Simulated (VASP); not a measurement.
Consider the following.

```xyz
1
Lattice="-1.7747 1.7747 1.7747 1.7747 -1.7747 1.7747 1.7747 1.7747 -1.7747" Properties=species:S:1:pos:R:3 pbc="T T T"
Na     0.0000     0.0000     0.0000
```

All values below come from PBE GGA, VASP's PBE PAW potentials (set 64) (plane waves; VASP). Settings: 500 eV cut-off, 14×14×14 Γ-centred mesh, first-order Methfessel-Paxton smearing of 0.10 eV, potentials Na_pv.

Energy and stress use the plane-wave basis of the starting cell.

**Question.** The ions, cell shape and volume at an external pressure of 20.0 GPa are relaxed. Predict the relaxed structure.

**Answer.** 
```xyz
1
Lattice="-1.6642 1.6642 1.6642 1.6642 -1.6642 1.6642 1.6642 1.6642 -1.6642" Properties=species:S:1:pos:R:3 pbc="T T T"
Na     1.6642     1.6642     1.6642
```
Space group Im-3m (229), at a tolerance of 0.03 Å.

**Question.** How do energy and volume change from the first to the last step?

**Answer.** The energy (σ→0) changes by +351.4 meV/atom and the volume by -17.5 %, in 5 ionic steps.

The compound is Na in the bcc structure. This run relaxes it under an external pressure of 20 GPa. Symmetry was kept, so distortions that lower it aren't found.
